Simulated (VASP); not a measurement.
Set up this calculation in VASP 6.6.1, as the native input.

```
Task                   : band structure
Functional             : TPSS
Potentials or basis    : VASP PAW PBE potentials, release 64 (Zn, P)
Cutoff                 : 520 eV
k mesh                 : 8 × 8 × 8
Occupations            : fermi-dirac, width 0.05 eV
Spin                   : no spin polarisation
Further INCAR settings : ALGO = Normal; EDIFF = 1e-06; NBANDS = 16
```

The structure of ZnP lies in POSCAR:

```
ZnP
1.0
    3.4193851600      0.0000000000      0.0000000000
    0.0000000000      3.4193851600      0.0000000000
    0.0000000000      0.0000000000      3.4193851600
Zn P
1 1
Direct
    0.0000000000      0.0000000000      0.0000000000
    0.5000000000      0.5000000000      0.5000000000
```

The cell was built by a generator and needn't be a form met in nature.

These files were run (other wordings do the same):

INCAR

```
SYSTEM = ZnP
ALGO = Normal
EDIFF = 1E-6
ENCUT = 520
ISIF = 2
ISMEAR = -1
LASPH = .TRUE.
LCHARG = .FALSE.
LMIXTAU = .TRUE.
LREAL = .FALSE.
LWAVE = .FALSE.
METAGGA = TPSS
NBANDS = 16
NELM = 80
PREC = Accurate
SIGMA = 0.05
```

KPOINTS

```
k-points
0
G
  8 8 8
  0 0 0
```

KPOINTS_OPT

```
path GXMGRX,MR
15
line-mode
reciprocal
 0.0000000000  0.0000000000  0.0000000000  G
 0.0000000000  0.5000000000  0.0000000000  X

 0.0000000000  0.5000000000  0.0000000000  X
 0.5000000000  0.5000000000  0.0000000000  M

 0.5000000000  0.5000000000  0.0000000000  M
 0.0000000000  0.0000000000  0.0000000000  G

 0.0000000000  0.0000000000  0.0000000000  G
 0.5000000000  0.5000000000  0.5000000000  R

 0.5000000000  0.5000000000  0.5000000000  R
 0.0000000000  0.5000000000  0.0000000000  X

 0.5000000000  0.5000000000  0.0000000000  M
 0.5000000000  0.5000000000  0.5000000000  R
```

Potentials or basis: VASP PAW PBE potentials, release 64 (Zn, P).

The run is started by

```bash
$ cat potpaw_PBE.64/Zn/POTCAR potpaw_PBE.64/P/POTCAR > POTCAR
$ mpirun -np 1 vasp_std > vasp.out
```

It gave:

```yaml
Pressure: -13.1 GPa
Band_gap_along_the_path: none (metal or under the smearing width)
```

Caveat: the PAW data sets were made with another functional, which shifts forces and pressure a little.

Run time: 2.3 min on 1 thread of Intel(R) Xeon(R) Platinum 8488C (Sapphire Rapids), with other jobs on the host, peak memory 0.18 GiB.
